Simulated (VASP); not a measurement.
These are PBE GGA, VASP's PBE PAW potentials (set 64) (plane waves; VASP 6.6.1) values and carry that method's errors.

Input for VASP

File KPOINTS:
```
Automatic mesh
0
Gamma
7 7 7
0 0 0
```

File POSCAR:
```
TlBr
1
    3.9650386342     0.0000000000     0.0000000000
    0.0000000000     3.9650386342     0.0000000000
    0.0000000000     0.0000000000     3.9650386342
Tl Br
1 1
Direct
  0.0000000000   0.0000000000   0.0000000000
  0.5000000000   0.5000000000   0.5000000000
```

INCAR:
```
ALGO = Normal
EDIFF = 1E-7
ENCUT = 520
GGA = PE
ISIF = 2
ISMEAR = 0
LASPH = .TRUE.
LCHARG = .FALSE.
LMAXMIX = 4
LREAL = .FALSE.
LWAVE = .FALSE.
NELM = 100
PREC = Accurate
SIGMA = 0.05
SYSTEM = TlBr
```

POTCAR, in this order: Tl_d Br (PBE.64 set). Program: vasp_std.

Question: What will the output report for the number of irreducible k-points (NKPTS), largest plane-wave count, number of space-group operations, FFT grid (NGX, NGY, NGZ)?

Answer: 
* **number of irreducible k-points (NKPTS)**: 20
* **largest plane-wave count**: 1743
* **number of space-group operations**: 48
* **FFT grid (NGX, NGY, NGZ)**: 30 × 30 × 30

The compound is TlBr in the CsCl type structure. This cell is one point of a volume scan, at 0.94 of the reference volume.
